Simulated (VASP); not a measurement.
These are PBE GGA, VASP's PBE PAW potentials (set 64) (plane waves; VASP) values and carry that method's errors.

A VASP calculation is set up with these files.

INCAR:
```
ALGO=Normal
EDIFF=1E-7
ENCUT=600
GGA=PE
ISIF=2
ISMEAR=1
LASPH=T
LCHARG=F
LMAXMIX=4
LREAL=F
LWAVE=F
NELM=100
PREC=Accurate
SIGMA=0.1
SYSTEM=InN
```

**KPOINTS**
```
Automatic mesh
0
Gamma
12 12 12
0 0 0
```

**POSCAR**
```
InN
1.0
  0.0000000000   2.5260545661   2.5260545661
  2.5260545661   0.0000000000   2.5260545661
  2.5260545661   2.5260545661   0.0000000000
In N
1 1
Cart
  0.0000000000   0.0000000000   0.0000000000
  1.2630272831   1.2630272831   1.2630272831
```

POTCAR, in this order: In_d N (PBE.64 set). Program: vasp_std.

Unless said otherwise, spin-orbit coupling is left out, though it shifts the bands of the heavy elements here.

**Question.** Estimate the energy per atom (σ→0), band gap (on the k-mesh).

**Answer.** 
```yaml
energy per atom (σ→0): -5.344 eV/atom
band gap (on the k-mesh): none (metal, semimetal or under 0.01 eV)
```

File OSZICAR:
```
...
DAV:   9    -0.106868108760E+02    0.35445E-02   -0.94498E-03  2928   0.189E+00    0.233E-01
DAV:  10    -0.106873065153E+02   -0.49564E-03   -0.15761E-03  1982   0.402E-01    0.846E-02
DAV:  11    -0.106873406719E+02   -0.34157E-04   -0.71101E-05  2466   0.102E-01    0.181E-02
DAV:  12    -0.106873401797E+02    0.49213E-06   -0.30026E-05  2153   0.556E-02    0.137E-02
DAV:  13    -0.106873392571E+02    0.92265E-06   -0.42914E-06  2754   0.418E-02    0.462E-03
DAV:  14    -0.106873391285E+02    0.12859E-06   -0.35111E-07  1927   0.706E-03    0.153E-03
DAV:  15    -0.106873391274E+02    0.10573E-08   -0.11588E-08   996   0.184E-03
   1 F= -.10687339E+02 E0= -.10687376E+02  d E =0.109133E-03
```

The compound is InN in the zinc blende structure, a metastable form; wurtzite is the usual one. It was relaxed first.
